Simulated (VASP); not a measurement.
Output of a VASP run:

**OUTCAR**
```
 ion  position               nearest neighbor table
   1  0.500  0.500  0.500-
   2  0.000  0.000  0.000-   3 2.42   4 2.42   5 2.42   5 2.42   3 2.42   4 2.42
   3  0.000  0.500  0.000-   2 2.42   2 2.42
   4  0.500  0.000  0.000-   2 2.42   2 2.42
   5  0.000  0.000  0.500-   2 2.42   2 2.42
  LATTYP: Found a simple cubic cell.
 ALAT       =     4.8405900000
 Subroutine PRICEL returns:
 Original cell was already a primitive cell.
 Subroutine GETGRP returns: Found 48 space group operations
The static configuration has the point symmetry O_h .
The dynamic configuration has the point symmetry O_h .
The overall configuration has the point symmetry O_h .
 Subroutine INISYM returns: Found 48 space group operations
 Subroutine IBZKPT returns following result:
 Found     10 irreducible k-points:

 Following reciprocal coordinates:
            Coordinates               Weight
  0.000000  0.000000  0.000000      1.000000
  0.250000  0.000000  0.000000      6.000000
  0.500000  0.000000  0.000000      3.000000
  0.250000  0.250000  0.000000     12.000000
  0.500000  0.250000  0.000000     12.000000
  0.500000  0.500000  0.000000      3.000000
  0.250000  0.250000  0.250000      8.000000
  0.500000  0.250000  0.250000     12.000000
  0.500000  0.500000  0.250000      6.000000
  0.500000  0.500000  0.500000      1.000000
   k-points           NKPTS =     10   k-points in BZ     NKDIM =     10   number of bands    NBANDS=     52
   number of dos      NEDOS =    301   number of ions     NIONS =      5
   total plane-waves  NPLWV =  32768
   dimension x,y,z NGX =    32 NGY =   32 NGZ =   32
   dimension x,y,z NGXF=    64 NGYF=   64 NGZF=   64
   ions per type =               1   1   3
   PREC   = accura    normal or accurate (medium, high low for compatibility)
   ISTART =      0    job   : 0-new  1-cont  2-samecut
   ICHARG =      2    charge: 1-file 2-atom 10-const
   ISPIN  =      1    spin polarized calculation?
   LNONCOLLINEAR =      T non collinear calculations
   LSORBIT =      T    spin-orbit coupling
   INIWAV =      1    electr: 0-lowe 1-rand  2-diag
   ENCUT  =  400.0 eV  29.40 Ry    5.42 a.u.   7.89  7.89  7.89*2*pi/ulx,y,z
   NELM   =    100;   NELMIN=  2; NELMDL= -5     # of ELM steps
   EDIFF  = 0.1E-05   stopping-criterion for ELM
   LREAL  =      F    real-space projection
   NLSPLINE    = F    spline interpolate recip. space projectors
   LMAXMIX     =    4 max onsite mixed and CHGCAR
   VOSKOWN=      0    Vosko Wilk Nusair interpolation
   EDIFFG = 0.1E-04   stopping-criterion for IOM
   NSW    =      0    number of steps for IOM
   NBLOCK =      1;   KBLOCK =      1    inner block; outer block
   IBRION =     -1    ionic relax: 0-MD 1-quasi-New 2-CG
   NFREE  =      0    steps in history (QN), initial steepest desc. (CG)
   ISIF   =      2    stress and relaxation
   ISYM   =      2    0-nonsym 1-usesym 2-fastsym
   TEIN   =    0.0    initial temperature
   TEBEG  =    0.0;   TEEND  =   0.0 temperature during run
   SMASS  =  -3.00    Nose mass-parameter (am)
   PSTRESS=    0.0 pullay stress
   NELECT =      44.0000    total number of electrons
   EFERMI =   0.00;   METHOD = LEGACY
   ISMEAR =     0;   SIGMA  =   0.01  broadening in eV -4-tet -1-fermi 0-gaus
   IALGO  =     38    algorithm
   LDIAG  =      T    sub-space diagonalisation (order eigenvalues)
   IMIX   =      4    mixing-type and parameters
     AMIX     =   0.40;   BMIX     =  1.00
     AMIX_MAG =   1.60;   BMIX_MAG =  1.00
     AMIN     =   0.10
   GGA     = PS    functional components
   VOSKOWN =     0    Vosko Wilk Nusair interpolation
   LHFCALC =     F    Hartree Fock is set to
   LHFONE  =     F    Hartree Fock one center treatment
   AEXX    =    0.0000 exact exchange contribution
   IVDW    =     0    specifies the selected vdW correction
   LEPSILON=     F    determine dielectric tensor
   LRPA    =     F    only Hartree local field effects (RPA)
  energy-cutoff  :      400.00
  volume of cell :      113.42
...
```

OSZICAR:
```
       N       E                     dE             d eps       ncg     rms          rms(c)
DAV:   1     0.468584503103E+03    0.46858E+03   -0.18475E+04  1040   0.140E+03
DAV:   2     0.391357526377E+02   -0.42945E+03   -0.41082E+03  1224   0.412E+02
DAV:   3    -0.239107821446E+02   -0.63047E+02   -0.62546E+02  1284   0.184E+02
DAV:   4    -0.262028854320E+02   -0.22921E+01   -0.22825E+01  1332   0.422E+01
DAV:   5    -0.262832123358E+02   -0.80327E-01   -0.80257E-01  1460   0.703E+00    0.844E+00
DAV:   6    -0.237558511154E+02    0.25274E+01   -0.10062E+01  1452   0.281E+01    0.325E+00
DAV:   7    -0.237748333363E+02   -0.18982E-01   -0.13568E+00  1184   0.629E+00    0.212E+00
DAV:   8    -0.237436810359E+02    0.31152E-01   -0.19427E-01  1216   0.397E+00    0.522E-01
DAV:   9    -0.237380269242E+02    0.56541E-02   -0.39522E-02  1512   0.148E+00    0.166E-01
DAV:  10    -0.237389618206E+02   -0.93490E-03   -0.36574E-03  1260   0.385E-01    0.106E-01
DAV:  11    -0.237394034925E+02   -0.44167E-03   -0.82353E-04  1256   0.297E-01    0.146E-02
DAV:  12    -0.237394112581E+02   -0.77657E-05   -0.65386E-05  1360   0.595E-02    0.954E-03
DAV:  13    -0.237394135925E+02   -0.23344E-05   -0.21812E-05  1400   0.436E-02    0.586E-03
DAV:  14    -0.237394133103E+02    0.28220E-06   -0.15867E-06   976   0.112E-02
   1 F= -.23739413E+02 E0= -.23739413E+02  d E =-.669127E-16  mag=     0.0000    -0.0000     0.0000
```

OUTCAR:
```
------------------------ aborting loop because EDIFF is reached ----------------------------------------
  FORCE on cell =-STRESS in cart. coord.  units (eV):
  Direction    XX          YY          ZZ          XY          YZ          ZX
  --------------------------------------------------------------------------------------
  Total       -4.0285420     -4.0285420     -4.0285420      0.0000000     -0.0000000     -0.0000000
  in kB      -56.9067234    -56.9067234    -56.9067234      0.0000000     -0.0000000     -0.0000000
  external PRESSURE =     -56.9067234 kB  Pullay stress =       0.0000000 kB
  volume of cell :      113.42
      direct lattice vectors                 reciprocal lattice vectors
     4.840590000  0.000000000  0.000000000     0.206586387  0.000000000  0.000000000
     0.000000000  4.840590000  0.000000000     0.000000000  0.206586387  0.000000000
     0.000000000  0.000000000  4.840590000     0.000000000  0.000000000  0.206586387
  FREE ENERGIE OF THE ION-ELECTRON SYSTEM (eV)
  ---------------------------------------------------
  free  energy   TOTEN  =       -23.7394133103 eV

  energy  without entropy=      -23.7394133103  energy(sigma->0) =      -23.73941331

 total charge

# of ion       s       p       d       tot
------------------------------------------
    1        1.850   4.701   0.016   6.567
    2        1.516   0.373   9.882  11.771
    3        1.774   4.323   0.000   6.098
    4        1.774   4.323   0.000   6.098
    5        1.774   4.323   0.000   6.098
--------------------------------------------------
tot          8.689  18.044   9.898  36.631

 magnetization (x)

# of ion       s       p       d       tot
------------------------------------------
    1       -0.000   0.000   0.000  -0.000
    2        0.000  -0.000   0.000  -0.000
    3       -0.000   0.000   0.000  -0.000
    4        0.000  -0.000   0.000  -0.000
    5        0.000  -0.000   0.000   0.000
--------------------------------------------------
tot         -0.000  -0.000   0.000  -0.000

 magnetization (y)

# of ion       s       p       d       tot
------------------------------------------
    1       -0.000   0.000  -0.000  -0.000
    2        0.000  -0.000  -0.000  -0.000
    3        0.000  -0.000   0.000   0.000
    4        0.000   0.000   0.000   0.000
    5        0.000   0.000   0.000   0.000
--------------------------------------------------
tot          0.000   0.000  -0.000   0.000

 magnetization (z)

# of ion       s       p       d       tot
------------------------------------------
    1       -0.000   0.000   0.000  -0.000
    2        0.000   0.000   0.000   0.000
    3        0.000   0.000   0.000   0.000
    4       -0.000  -0.000   0.000  -0.000
    5        0.000   0.000   0.000   0.000
--------------------------------------------------
tot          0.000   0.000   0.000   0.000

 Ion:    1  E_soc:     -0.3241269

 Ion:    2  E_soc:     -0.6055414

...
```
(Selected blocks of OUTCAR.)

File POSCAR:
```
CsPbF3
1
    4.8405900000     0.0000000000     0.0000000000
    0.0000000000     4.8405900000     0.0000000000
    0.0000000000     0.0000000000     4.8405900000
Cs Pb F
1 1 3
Direct
  0.5000000000   0.5000000000   0.5000000000
  0.0000000000   0.0000000000   0.0000000000
  0.0000000000   0.5000000000   0.0000000000
  0.5000000000   0.0000000000   0.0000000000
  0.0000000000   0.0000000000   0.5000000000
```

Task: Write an INCAR and KPOINTS that could have produced this output.

Result: One answer among several that fit: the input of the run itself, PBEsol GGA with spin-orbit coupling, plane waves, VASP's PBE PAW potentials (set 64).

### KPOINTS
```
K-points
0
G
4 4 4
0 0 0
```

### INCAR
```
SYSTEM = CsPbF3
PREC = Accurate
ENCUT = 400
EDIFF = 1E-6
NELM = 100
ALGO = Normal
LREAL = .FALSE.
LASPH = .TRUE.
ISMEAR = 0
SIGMA = 0.01
GGA = PS
LMAXMIX = 4
LWAVE = .FALSE.
LCHARG = .FALSE.
ISIF = 2
LSORBIT = .TRUE.
LNONCOLLINEAR = .TRUE.
MAGMOM = 0.0 0.0 0.0 0.0 0.0 0.0 0.0 0.0 0.0 0.0 0.0 0.0 0.0 0.0 0.0
GGA_COMPAT = .FALSE.
LORBIT = 11
```

POTCAR, in this order: Cs_sv Pb_d F (PBE.64 set). Program: vasp_ncl.

At this cut-off the stress carries a Pulay error, which pulls relaxed volumes low.

The structure comes from a computed database's CsPbF3 entry (Pm-3m); how it stands against other phases isn't given here. The cell was not relaxed at this level. The run is one of a series of settings (GGA_COMPAT = .FALSE., LNONCOLLINEAR = .TRUE., LSORBIT = .TRUE., MAGMOM = 0.0 0.0 0.0 0.0 0.0 0.0 0.0 0.0 0.0 0.0 0.0 0.0 0.0 0.0 0.0, program vasp_ncl against the base run), some of them coarse on purpose.
